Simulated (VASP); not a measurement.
Here is a VASP 6.6.1 calculation.

INCAR

```
SYSTEM = Cu5C2
PREC = Accurate
ENCUT = 520
EDIFF = 1E-6
ISMEAR = -1
SIGMA = 0.05
LREAL = .FALSE.
LASPH = .TRUE.
NELM = 60
ALGO = Fast
ISIF = 2
LWAVE = .FALSE.
LCHARG = .TRUE.
GGA = RE
LUSE_VDW = .TRUE.
AGGAC = 0.0
LELF = .TRUE.
LVHAR = .TRUE.
LVACPOTAV = .TRUE.
NBANDS = 40
```

Contents of KPOINTS:

```
Automatic mesh
0
G
  12 12 1
  0 0 0
```

POSCAR

```
Cu5C2
1.0
    2.5560000000      0.0000000000      0.0000000000
   -1.2780000000      2.2135609321      0.0000000000
    0.0000000000      0.0000000000     23.9480000000
Cu C
5 2
Direct
    0.0000000000      0.0000000000      0.2714214131
    0.3333333333      0.6666666667      0.3585685652
    0.6666666667      0.3333333333      0.4457157174
    0.0000000000      0.0000000000      0.5328628696
    0.3333333333      0.6666666667      0.6200100217
    0.3333333333      0.6666666667      0.7285785869
    0.6666666667      0.3333333333      0.7285785869
```

Potentials or basis: VASP PAW PBE potentials, release 64 (Cu, C).

Command:

```console
$ cat potpaw_PBE.64/Cu/POTCAR potpaw_PBE.64/C/POTCAR > POTCAR
$ mpirun -np 1 vasp_std > vasp.out
```

Q: What does it give for the largest force?

A: 0.310 eV/Å.

Q: Predict the band gap on the k mesh.

A: None (metal or under the smearing width).

Forces on the atoms (eV/Å):
```
Cu   0.000  0.000 -0.310
Cu   0.000  0.000  0.021
Cu   0.000  0.000  0.026
Cu   0.000  0.000  0.064
Cu   0.000  0.000 -0.188
C    0.000  0.000  0.108
C    0.000  0.000  0.279
```

Caveat: the PAW data sets were made with another functional, which shifts forces and pressure a little.

Time and hardware: the vdW-DF single point behind this (7 atoms in its input) took 5.1 min of wall time on one MPI rank of Intel Xeon 6975P-C (Granite Rapids). The host was shared with other jobs.
